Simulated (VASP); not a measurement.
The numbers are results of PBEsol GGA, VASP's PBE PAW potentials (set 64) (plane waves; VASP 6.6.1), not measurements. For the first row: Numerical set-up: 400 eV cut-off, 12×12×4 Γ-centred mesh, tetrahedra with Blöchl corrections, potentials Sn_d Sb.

```csv
system,energy (eV/atom)
Sn₃Sb (space group C222),-4.3236
Sn (beta),-4.2599
Sb (a7),-4.5604
```

The references are the elements' solids at the same level; no temperature or zero-point terms are added.    Spin-orbit coupling is left out.

**Question.** What is the formation energy per atom of Sn$_{3}$Sb?

**Answer.** The references average (3×(-4.2599) + 1×(-4.5604))/4 = -4.3350 eV, so the formation energy is -4.3236 − (-4.3350) = 0.011 eV/atom.
